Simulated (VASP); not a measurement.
# A VASP study of MnS (Browneite) (PBEsol + U): structure first, properties next, part 6 of 10

Wanted: the relaxed cell of MnS (Browneite) and its properties. The start is a cell from a database of measured crystal structures.

VASP 6.6.1, plane waves and PAW; the level of theory is named at each step.

Still holding for the runs below: The magnetic order is the lowest of the few collinear ones that converged above; longer or canted patterns were not tried. The cell is doubled for it, so bands and modes from the zone boundary of the chemical cell fold onto Γ and the labels are those of the larger cell.

So far. Step 7 (Full relaxation (PBEsol + U)): It ends with forces that vanish by symmetry and a pressure of 0.00 GPa. Step 8 (Density, ELF and potential (PBEsol + U)): In this run the pressure is -0.02 GPa, small enough to go on.

**9. Band structure (PBEsol + U)**

Level of this step: PBEsol, DFT+U (Mn d 4 eV), spin-polarised from an antiferromagnetic start; plane waves and PAW (Mn_pv, S) (VASP).

Levels along the symmetry lines show where the bands peak and cross; KPOINTS_OPT computes them in the converged potential.

File INCAR:

```
SYSTEM = MnS
PREC = Accurate
ENCUT = 400
EDIFF = 1E-06
NELM = 100
ISMEAR = 0
SIGMA = 0.05
LREAL = .FALSE.
ALGO = Normal
GGA = PS
NBANDS = 35
ISPIN = 2
MAGMOM = 4.475 -4.475 0 0
LDAU = .TRUE.
LDAUTYPE = 2
LDAUL = 2 -1
LDAUU = 4 0
LDAUJ = 0 0
LDAUPRINT = 1
LASPH = .TRUE.
LMAXMIX = 4
LORBIT = 11
LWAVE = .FALSE.
LCHARG = .FALSE.
KPAR = 4
```

File POSCAR:

```
MnS
1.0
    0.0000000000      5.6408816588      5.5124629910
    2.8204408294      2.8204408294      5.5124629910
    2.8204408294      2.8204408294      0.0000000000
Mn S
2 2
Direct
    0.0000000000      0.0000000000      0.0000000000
    0.5000000000      0.0000000000      0.0000000000
    0.0000000000      0.2500000000      0.2500000000
    0.5000000000      0.2500000000      0.2500000000
```

File KPOINTS:

```
Automatic mesh
0
Gamma
8 8 8
0 0 0
```

File KPOINTS_OPT:

```
Line mode
16
Line-mode
Reciprocal
  0.00000000   0.00000000   0.00000000 GAMMA
 -0.50000000   0.00000000   0.00000000 X

 -0.50000000   0.00000000   0.00000000 X
  0.00000000   0.50000000   0.50000000 M

  0.00000000   0.50000000   0.50000000 M
  0.00000000   0.00000000   0.00000000 GAMMA

  0.00000000   0.00000000   0.00000000 GAMMA
 -0.50000000  -0.50000000   0.00000000 Z

 -0.50000000  -0.50000000   0.00000000 Z
 -1.00000000  -0.50000000   0.00000000 R

 -1.00000000  -0.50000000   0.00000000 R
 -0.50000000   0.00000000   0.50000000 A

 -0.50000000   0.00000000   0.50000000 A
 -0.50000000  -0.50000000   0.00000000 Z

 -0.50000000   0.00000000   0.00000000 X
 -1.00000000  -0.50000000   0.00000000 R

  0.00000000   0.50000000   0.50000000 M
 -0.50000000   0.00000000   0.50000000 A
```

The projector-augmented-wave data sets are Mn_pv and S (PBE family, release 64).

On the command line:

```bash
> mpirun -np 4 vasp_std
```

The log of the run:

```text
[... set-up lines as in an earlier step ...]
 entering main loop
       N       E                     dE             d eps       ncg     rms          rms(c)
DAV:   1     0.330133131435E+03    0.33013E+03   -0.17692E+04 11572   0.923E+02
DAV:   2    -0.355026689160E+01   -0.33368E+03   -0.31590E+03 11097   0.295E+02
DAV:   3    -0.266593689507E+02   -0.23109E+02   -0.22790E+02 12442   0.873E+01
DAV:   4    -0.270918389258E+02   -0.43247E+00   -0.43172E+00 11642   0.122E+01
DAV:   5    -0.270996126092E+02   -0.77737E-02   -0.77728E-02 12376   0.177E+00    0.141E+01
DAV:   6    -0.266296165411E+02    0.47000E+00   -0.12606E+01 11240   0.358E+01    0.164E+01
DAV:   7    -0.273765723829E+02   -0.74696E+00   -0.25363E+00 11293   0.982E+00    0.923E+00
DAV:   8    -0.273606465578E+02    0.15926E-01   -0.17988E-01 12050   0.348E+00    0.504E+00
DAV:   9    -0.273540316411E+02    0.66149E-02   -0.40318E-02 11223   0.150E+00    0.440E-01
DAV:  10    -0.273551364873E+02   -0.11048E-02   -0.89567E-03 11314   0.112E+00    0.329E-01
DAV:  11    -0.273554151725E+02   -0.27869E-03   -0.12906E-03 11563   0.197E-01    0.199E-01
DAV:  12    -0.273555268311E+02   -0.11166E-03   -0.22226E-04 11255   0.799E-02    0.896E-02
DAV:  13    -0.273555806810E+02   -0.53850E-04   -0.29532E-05 11802   0.521E-02    0.348E-02
DAV:  14    -0.273555760096E+02    0.46714E-05   -0.18451E-05 12225   0.197E-02    0.147E-02
DAV:  15    -0.273555814853E+02   -0.54757E-05   -0.34425E-06 11423   0.174E-02    0.526E-03
DAV:  16    -0.273555816390E+02   -0.15367E-06   -0.92499E-07  6340   0.501E-03
   1 F= -.27355582E+02 E0= -.27355582E+02  d E =-.605958E-23  mag=     0.0000
 Start KPOINTS_OPT (optional k-point list driver)
k-point batch [1-75\144]
       N       E                     dE             ncg
DAV:   1    -0.153624811114E+05   -0.58278E+05    11588
DAV:   2    -0.397781667824E+05   -0.24416E+05    10995
DAV:   3    -0.413925498292E+05   -0.16144E+04    12370
DAV:   4    -0.414219009588E+05   -0.29351E+02    11948
DAV:   5    -0.414224665312E+05   -0.56557E+00    12270
DAV:   6    -0.414224868494E+05   -0.20318E-01    12247
DAV:   7    -0.414224878206E+05   -0.97118E-03    12461
DAV:   8    -0.414224878734E+05   -0.52831E-04    11275
DAV:   9    -0.414224878763E+05   -0.28269E-05     7744
DAV:  10    -0.414224878769E+05   -0.60824E-06     7291
k-point batch [76-144\144]
       N       E                     dE             ncg
DAV:   1    -0.104118670627E+05   -0.83763E+05    10724
DAV:   2    -0.328043916247E+05   -0.22393E+05    10292
DAV:   3    -0.342685177360E+05   -0.14641E+04    11471
DAV:   4    -0.342945453947E+05   -0.26028E+02    10629
DAV:   5    -0.342950482936E+05   -0.50290E+00    11389
DAV:   6    -0.342950659755E+05   -0.17682E-01    10752
DAV:   7    -0.342950667951E+05   -0.81958E-03    11468
DAV:   8    -0.342950668389E+05   -0.43767E-04     9824
DAV:   9    -0.342950668411E+05   -0.22534E-05     6384
DAV:  10    -0.342950668416E+05   -0.50168E-06     6252
```

It took 6.3 min on 4 MPI ranks of AMD EPYC 7R43, shared host; peak memory 1.9 GiB.

From OUTCAR (step 9):

```text
   k-points           NKPTS =     75   k-points in BZ     NKDIM =     75   number of bands    NBANDS=     35

   NELECT =      38.0000    total number of electrons

atom =   1  type =  1  l = 2

 onsite density matrix

spin component  1

  0.9304 -0.0000 -0.0000  0.0000 -0.0000
 -0.0000  0.9335  0.0000 -0.0000 -0.0000
 -0.0000  0.0000  0.9310 -0.0000  0.0000
  0.0000 -0.0000 -0.0000  0.9335 -0.0000
 -0.0000 -0.0000  0.0000 -0.0000  0.9300

spin component  2

  0.0751 -0.0000  0.0000  0.0000  0.0000
 -0.0000  0.0665  0.0000  0.0000 -0.0000
  0.0000  0.0000  0.0202 -0.0000 -0.0000
  0.0000  0.0000 -0.0000  0.0665 -0.0000
  0.0000 -0.0000 -0.0000 -0.0000  0.0232

 occupancies and eigenvectors

  o =  0.0202  v =  0.0000  0.0000  0.0000  0.0000  0.0000  0.0000  0.0000 -1.0000 -0.0000 -0.0000      0.0000  0.0000  0.0000  0.0000  0.0000  0.0000  0.0000  0.0000  0.0000  0.0000
  o =  0.0232  v =  0.0000  0.0000  0.0000  0.0000  0.0000  0.0000  0.0000 -0.0000  0.0000  1.0000      0.0000  0.0000  0.0000  0.0000  0.0000  0.0000  0.0000  0.0000  0.0000  0.0000
  o =  0.0665  v =  0.0000  0.0000  0.0000  0.0000  0.0000  0.0000  0.9994  0.0000 -0.0351 -0.0000      0.0000  0.0000  0.0000  0.0000  0.0000  0.0000  0.0000  0.0000  0.0000  0.0000
  o =  0.0665  v =  0.0000  0.0000  0.0000  0.0000  0.0000  0.0000 -0.0351  0.0000 -0.9994  0.0000      0.0000  0.0000  0.0000  0.0000  0.0000  0.0000  0.0000  0.0000  0.0000  0.0000
  o =  0.0751  v =  0.0000  0.0000  0.0000  0.0000  0.0000  1.0000  0.0000  0.0000  0.0000  0.0000      0.0000  0.0000  0.0000  0.0000  0.0000  0.0000  0.0000  0.0000  0.0000  0.0000
  o =  0.9300  v =  0.0000  0.0000 -0.0000  0.0000  1.0000  0.0000  0.0000  0.0000  0.0000  0.0000      0.0000  0.0000  0.0000  0.0000  0.0000  0.0000  0.0000  0.0000  0.0000  0.0000
  o =  0.9304  v =  1.0000  0.0000  0.0000  0.0000  0.0000  0.0000  0.0000  0.0000  0.0000  0.0000      0.0000  0.0000  0.0000  0.0000  0.0000  0.0000  0.0000  0.0000  0.0000  0.0000
  o =  0.9310  v =  0.0000  0.0000 -1.0000 -0.0000 -0.0000  0.0000  0.0000  0.0000  0.0000  0.0000      0.0000  0.0000  0.0000  0.0000  0.0000  0.0000  0.0000  0.0000  0.0000  0.0000
  o =  0.9335  v =  0.0000  0.9797  0.0000  0.2007 -0.0000  0.0000  0.0000  0.0000  0.0000  0.0000      0.0000  0.0000  0.0000  0.0000  0.0000  0.0000  0.0000  0.0000  0.0000  0.0000
  o =  0.9335  v =  0.0000 -0.2007 -0.0000  0.9797 -0.0000  0.0000  0.0000  0.0000  0.0000  0.0000      0.0000  0.0000  0.0000  0.0000  0.0000  0.0000  0.0000  0.0000  0.0000  0.0000

atom =   2  type =  1  l = 2

 onsite density matrix

spin component  1

  0.0751 -0.0000  0.0000  0.0000 -0.0000
 -0.0000  0.0665  0.0000  0.0000 -0.0000
  0.0000  0.0000  0.0202 -0.0000 -0.0000
  0.0000  0.0000 -0.0000  0.0665 -0.0000
 -0.0000 -0.0000 -0.0000 -0.0000  0.0232

spin component  2

 occupancies and eigenvectors

  o =  0.0202  v =  0.0000  0.0000 -1.0000 -0.0000 -0.0000  0.0000  0.0000  0.0000  0.0000  0.0000      0.0000  0.0000  0.0000  0.0000  0.0000  0.0000  0.0000  0.0000  0.0000  0.0000
  o =  0.0232  v =  0.0000  0.0000  0.0000  0.0000 -1.0000  0.0000  0.0000  0.0000  0.0000  0.0000      0.0000  0.0000  0.0000  0.0000  0.0000  0.0000  0.0000  0.0000  0.0000  0.0000
  o =  0.0665  v =  0.0000 -0.3587  0.0000  0.9335  0.0000  0.0000  0.0000  0.0000  0.0000  0.0000      0.0000  0.0000  0.0000  0.0000  0.0000  0.0000  0.0000  0.0000  0.0000  0.0000
  o =  0.0665  v =  0.0000 -0.9335 -0.0000 -0.3587 -0.0000  0.0000  0.0000  0.0000  0.0000  0.0000      0.0000  0.0000  0.0000  0.0000  0.0000  0.0000  0.0000  0.0000  0.0000  0.0000
  o =  0.0751  v =  1.0000  0.0000  0.0000  0.0000  0.0000  0.0000  0.0000  0.0000  0.0000  0.0000      0.0000  0.0000  0.0000  0.0000  0.0000  0.0000  0.0000  0.0000  0.0000  0.0000
  o =  0.9300  v =  0.0000  0.0000  0.0000  0.0000  0.0000  0.0000  0.0000 -0.0000  0.0000 -1.0000      0.0000  0.0000  0.0000  0.0000  0.0000  0.0000  0.0000  0.0000  0.0000  0.0000
  o =  0.9304  v =  0.0000  0.0000  0.0000  0.0000  0.0000  1.0000  0.0000  0.0000  0.0000  0.0000      0.0000  0.0000  0.0000  0.0000  0.0000  0.0000  0.0000  0.0000  0.0000  0.0000
  o =  0.9310  v =  0.0000  0.0000  0.0000  0.0000  0.0000  0.0000 -0.0000  1.0000  0.0000 -0.0000      0.0000  0.0000  0.0000  0.0000  0.0000  0.0000  0.0000  0.0000  0.0000  0.0000
  o =  0.9335  v =  0.0000  0.0000  0.0000  0.0000  0.0000  0.0000 -0.0790  0.0000 -0.9969 -0.0000      0.0000  0.0000  0.0000  0.0000  0.0000  0.0000  0.0000  0.0000  0.0000  0.0000
  o =  0.9335  v =  0.0000  0.0000  0.0000  0.0000  0.0000  0.0000 -0.9969 -0.0000  0.0790 -0.0000      0.0000  0.0000  0.0000  0.0000  0.0000  0.0000  0.0000  0.0000  0.0000  0.0000

 E-fermi :   3.3709

 spin component 1
 k-point     1 :       0.0000    0.0000    0.0000
  band No.  band energies     occupation
    ...
     15       1.1070      1.00000
     16       1.1070      1.00000
     17       2.7096      1.00000
     18       3.0373      1.00000
     19       3.0374      1.00000
     20       5.7048      0.00000
     21       6.2657      0.00000
     22       6.5212      0.00000
     23       7.1048      0.00000
     24       8.1562      0.00000
    ...

 k-point     2 :       0.1250    0.0000    0.0000
  band No.  band energies     occupation
    ...
     15       0.8904      1.00000
     16       1.2093      1.00000
     17       2.5153      1.00000
     18       2.7438      1.00000
     19       3.0093      1.00000
     20       6.0642      0.00000
     21       6.5053      0.00000
     22       6.6182      0.00000
     23       7.0946      0.00000
     24       8.0625      0.00000
    ...

  Total       -0.0148477     -0.0148477     -0.0211490      0.0000000     -0.0000000      0.0000000
  in kB       -0.2712439     -0.2712439     -0.3863581      0.0000000     -0.0000000      0.0000000
  external PRESSURE =      -0.3096153 kB  Pullay stress =       0.0000000 kB

 POSITION                                       TOTAL-FORCE (eV/Angst)
 -----------------------------------------------------------------------------------
      0.00000      0.00000      0.00000         0.000000     -0.000000     -0.000000
      0.00000      2.82044      2.75623        -0.000000      0.000000      0.000000
      1.41022      1.41022      1.37812        -0.000000      0.000000      0.000000
      1.41022      4.23066      4.13435        -0.000000      0.000000      0.000000
 -----------------------------------------------------------------------------------
    total drift:                               -0.000008     -0.000012      0.000003

  FREE ENERGIE OF THE ION-ELECTRON SYSTEM (eV)
  ---------------------------------------------------
  free  energy   TOTEN  =       -27.3555816390 eV

  energy  without entropy=      -27.3555816390  energy(sigma->0) =      -27.35558164

[... 9 parts as in an earlier step ...]

[... 8 further parts left out ...]
```

Numbers from this step:

| Item | Value |
| --- | --- |
| bands | 35 |
| Fermi energy | 3.371 eV |
| pressure | -0.03096 GPa |
| least gap on mesh and path | 2.644 eV |
| least direct gap on mesh and path | 2.667 eV |

Both spin channels agree. The electronic bands at the labelled points (eV, zero at the valence-band top; v1 is the highest filled band, c1 the lowest empty one):

```tsv
point	v4	v3	v2	v1	c1	c2	c3	c4
Γ	-1.93	-0.33	0.00	0.00	2.67	3.23	3.48	4.07
0.47 of the way	-1.62	-1.09	-0.51	-0.10	3.29	3.69	4.06	4.22
X	-1.73	-1.20	-1.09	-0.30	3.65	3.92	4.08	4.26
0.47 of the way	-1.78	-1.49	-1.14	-1.08	3.06	3.45	3.80	3.93
M	-1.83	-1.59	-1.59	-1.23	2.64	2.64	3.25	3.96
0.47 of the way	-2.10	-1.35	-0.99	-0.78	3.25	3.42	4.00	4.54
Γ	-1.93	-0.33	0.00	0.00	2.67	3.23	3.48	4.07
0.47 of the way	-1.88	-0.62	-0.03	-0.03	3.11	3.55	3.87	4.07
Z	-1.81	-0.91	-0.07	-0.07	3.54	4.06	4.26	4.70
0.53 of the way	-1.47	-0.85	-0.33	-0.09	3.54	3.96	4.05	4.59
R	-1.20	-0.97	-0.16	-0.13	3.63	3.85	3.87	4.29
0.47 of the way	-1.73	-1.38	-1.10	-0.60	3.35	3.67	3.95	4.28
A	-2.20	-2.01	-2.01	-1.58	3.25	3.25	3.89	4.18
0.47 of the way	-1.90	-1.61	-0.67	-0.44	3.50	3.65	3.82	4.49
Z	-1.81	-0.91	-0.07	-0.07	3.54	4.06	4.26	4.70
jump to X	-1.73	-1.20	-1.09	-0.30	3.65	3.92	4.08	4.26
0.47 of the way	-1.33	-1.20	-0.66	-0.23	3.76	3.93	4.05	4.08
R	-1.20	-0.97	-0.16	-0.13	3.63	3.85	3.87	4.29
jump to M	-1.83	-1.59	-1.59	-1.23	2.64	2.64	3.25	3.96
0.47 of the way	-1.78	-1.78	-1.68	-1.65	2.93	2.93	3.76	3.93
A	-2.20	-2.01	-2.01	-1.58	3.25	3.25	3.89	4.18
```

Of the projections kept (Mn, S), the largest for each band there; the rest of the weight can lie on other orbitals:

```tsv
point	v4	v3	v2	v1	c1	c2	c3	c4
Γ	S 0.80	S 0.52	S 0.52	S 0.52	S 0.54	Mn 0.73	Mn 0.97	Mn 1.00
X	Mn 0.59	S 0.63	Mn 0.55	S 0.55	Mn 0.97	Mn 0.98	Mn 0.95	Mn 0.95
M	S 0.83	S 0.68	S 0.68	S 0.56	Mn 0.96	Mn 0.96	Mn 1.00	Mn 1.00
Γ	S 0.80	S 0.52	S 0.52	S 0.52	S 0.54	Mn 0.73	Mn 0.97	Mn 1.00
Z	S 0.77	Mn 0.62	S 0.54	S 0.54	Mn 0.95	Mn 1.00	Mn 0.88	Mn 0.62
R	S 0.63	S 0.61	S 0.57	S 0.55	Mn 0.92	Mn 0.99	Mn 0.98	Mn 0.90
```

The path finds the gap of the mesh within 0.02 eV, so the mesh comes close to both band edges.

[end of part 6 of 10]

[Lines on the potential files, build, host, timing and source positions are cut from VASP's logs without a mark.]

[Logs are printed without paths, hosts, clocks, repeated set-up lines and the standing remarks that a program may print on its own settings, such as how far it seeks lower states.]

[Hosts, paths, dates, database ids (printed as entryN), source tags and the programs' standing remarks are cut or masked in the printed files.]

[A measured line is paired with the nearest computed mode of its activity, which favours agreement.]

[In band tables of VASP the shares of atoms and orbitals are scaled to a sum of 1 inside the atoms' spheres.]
